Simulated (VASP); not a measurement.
# Ta, molecular dynamics at constant energy: which settings are enough?

Ta, Im-3m (no. 229), 16 atoms in the cell. PBEsol, molecular dynamics; PAW potentials Ta (PBE set). VASP 6.6.1.

Wanted: spread of the conserved energy within 1 meV/atom; rise of the mean potential energy above the start within 2 meV/atom; mean pressure within 0.5 GPa.

Ensemble: NVE; Temperature set (K): 600.

POSCAR:
```
Ta
1.0
    6.6051200000      0.0000000000      0.0000000000
    0.0000000000      6.6051200000      0.0000000000
    0.0000000000      0.0000000000      6.6051200000
Ta
16
Direct
    0.0000000000      0.0000000000      0.0000000000
    0.0000000000      0.0000000000      0.5000000000
    0.0000000000      0.5000000000      0.0000000000
    0.0000000000      0.5000000000      0.5000000000
    0.5000000000      0.0000000000      0.0000000000
    0.5000000000      0.0000000000      0.5000000000
    0.5000000000      0.5000000000      0.0000000000
    0.5000000000      0.5000000000      0.5000000000
    0.2500000000      0.2500000000      0.2500000000
    0.2500000000      0.2500000000      0.7500000000
    0.2500000000      0.7500000000      0.2500000000
    0.2500000000      0.7500000000      0.7500000000
    0.7500000000      0.2500000000      0.2500000000
    0.7500000000      0.2500000000      0.7500000000
    0.7500000000      0.7500000000      0.2500000000
    0.7500000000      0.7500000000      0.7500000000
```

The series start from Time step (fs): 4; Electronic threshold (eV): 1e-5; Cutoff (eV): 230; k mesh: 2 × 2 × 2; Precision and projection: Accurate, reciprocal space; Electronic algorithm: Normal; Extrapolation between steps: IWAVPR 12, NELMIN 4. Each series keeps the choices made before it, and each single choice may use up half of a tolerance.

## Time step (fs)

| Time step (fs) | Spread of the conserved energy (meV/atom) | Rise of the mean potential energy above the start (meV/atom) | Mean pressure (GPa) | Time (s) |
|---|---|---|---|---|
| 12 | 1.1 | 19.1 | -0.79 | 59 |
| 8 | 0.5 | 18.8 | -0.78 | 66 |
| 6 | 0.3 | 18.6 | -0.77 | 89 |
| 4 | 0.1 | 18.8 | -0.76 | 133 |
| 2 (reference) | 0.1 | 18.8 | -0.76 | 297 |

## Electronic threshold (eV)

| Electronic threshold (eV) | Spread of the conserved energy (meV/atom) | Rise of the mean potential energy above the start (meV/atom) | Mean pressure (GPa) | Time (s) |
|---|---|---|---|---|
| 0.001 | 0.5 | 18.8 | -0.78 | 69 |
| 0.0001 | 0.5 | 18.8 | -0.78 | 82 |
| 1e-5 | 0.5 | 18.8 | -0.78 | 66 |
| 1e-6 | 0.5 | 18.8 | -0.78 | 111 |
| 1e-7 (reference) | 0.5 | 18.8 | -0.78 | 117 |

## Cutoff (eV)

| Cutoff (eV) | Spread of the conserved energy (meV/atom) | Rise of the mean potential energy above the start (meV/atom) | Mean pressure (GPa) | Time (s) |
|---|---|---|---|---|
| 170 | 0.4 | 17.8 | -14.86 | 47 |
| 210 | 0.5 | 18.9 | -2.52 | 51 |
| 230 | 0.5 | 18.8 | -0.78 | 69 |
| 260 | 0.5 | 18.8 | -0.36 | 72 |
| 300 | 0.5 | 18.8 | -0.60 | 100 |
| 330 (reference) | 0.5 | 18.9 | -0.62 | 112 |

## k mesh

| k mesh | Spread of the conserved energy (meV/atom) | Rise of the mean potential energy above the start (meV/atom) | Mean pressure (GPa) | Time (s) |
|---|---|---|---|---|
| 1 × 1 × 1 | 2.3 | -40.0 | -3.19 | 47 |
| 2 × 2 × 2 | 0.5 | 18.8 | -0.60 | 100 |
| 3 × 3 × 3 | 0.5 | 36.1 | -4.19 | 187 |
| 4 × 4 × 4 (reference) | 0.6 | 34.6 | -4.35 | 305 |

## Precision and projection

| Precision and projection | Spread of the conserved energy (meV/atom) | Rise of the mean potential energy above the start (meV/atom) | Mean pressure (GPa) | Time (s) |
|---|---|---|---|---|
| Accurate, reciprocal space | 0.6 | 34.6 | -4.35 | 305 |
| Accurate, Auto | 0.6 | 34.6 | -4.34 | 438 |
| Normal, Auto | 0.6 | 34.5 | -4.34 | 164 |
| Single, Auto | 0.6 | 34.6 | -4.34 | 395 |
| Low, On | 58.8 | -1.0 | -28.15 | 165 |

## Electronic algorithm

| Electronic algorithm | Spread of the conserved energy (meV/atom) | Rise of the mean potential energy above the start (meV/atom) | Mean pressure (GPa) | Time (s) |
|---|---|---|---|---|
| Normal | 0.6 | 34.5 | -4.34 | 164 |
| Fast | 0.5 | 34.4 | -4.35 | 191 |
| VeryFast | 2.3 | 32.6 | -4.29 | 198 |
| All | 0.6 | 34.3 | -4.35 | 250 |

## Extrapolation between steps

| Extrapolation between steps | Spread of the conserved energy (meV/atom) | Rise of the mean potential energy above the start (meV/atom) | Mean pressure (GPa) | Time (s) |
|---|---|---|---|---|
| IWAVPR 12, NELMIN 4 | 0.6 | 34.5 | -4.34 | 164 |
| NELMIN 2 | 0.6 | 34.5 | -4.35 | 149 |
| MAXMIX 40 | 0.6 | 34.6 | -4.34 | 146 |
| IWAVPR 11 | 0.6 | 34.6 | -4.34 | 194 |
| IWAVPR 0 | 0.6 | 34.4 | -4.34 | 206 |
| IWAVPR 13 | 1.2 | 34.8 | -4.33 | 170 |

## Question

The rows run from the loosest to the tightest. For each series: choose the loosest value from which every tighter one stays within half of the tolerance; for a choice without an order, such as the algorithm, keep the first row unless others stay within half of the tolerance and are at least 30 % faster, and then take the fastest.

## Answer

- Time step (fs): 8
- Electronic threshold (eV): 0.001
- Cutoff (eV): 300
- k mesh: 4 × 4 × 4, the tightest run, since the next looser one already misses (convergence isn't shown beyond it)
- Precision and projection: Normal, Auto
- Electronic algorithm: Normal
- Extrapolation between steps: IWAVPR 12, NELMIN 4

## All choices together

| Input | Spread of the conserved energy (meV/atom) | Rise of the mean potential energy above the start (meV/atom) | Mean pressure (GPa) | Time (s) |
|---|---|---|---|---|
| defaults with a 3 fs step (naive) | 0.6 | -47.3 | -3.05 | 37 |
| chosen settings | 0.6 | 34.5 | -4.34 | 164 |
| reference settings throughout | 0.0 | 34.8 | -4.36 | 1268 |

The chosen settings stay within the tolerance of the reference run, but the reference itself isn't shown to be converged in: k mesh.

## The input

INCAR:
```
GGA = PS
PREC = Normal
ENCUT = 300
EDIFF = 0.001
NELMIN = 4
NELM = 60
ALGO = Normal
LREAL = Auto
LASPH = True
ISMEAR = -1
SIGMA = 0.05
ISYM = 0
LWAVE = False
LCHARG = False
IBRION = 0
NSW = 20
POTIM = 8.0
TEBEG = 600
MDALGO = 1
ANDERSEN_PROB = 0.0
ISIF = 2
RANDOM_SEED = 98508 0 0
KPAR = 4
```

KPOINTS:
```
Automatic mesh
0
Monkhorst-Pack
  4 4 4
  0 0 0
```

Commands:
```
cat potpaw_PBE.64/Ta/POTCAR > POTCAR
mpirun -np 4 vasp_std > vasp.out
```

Limits: 160 fs of 16 atoms are too short for converged averages.

The chosen input took VASP 6.6.1 164 s on 4 cores (Intel Xeon 6975P-C (Granite Rapids)), a shared host.

## An input that fails: too few electronic steps

It runs to its end, but gives no usable result.

Changed tags against the starting input:
```
- NELMIN = 4
- NELM = 60
+ NELM = 3
```
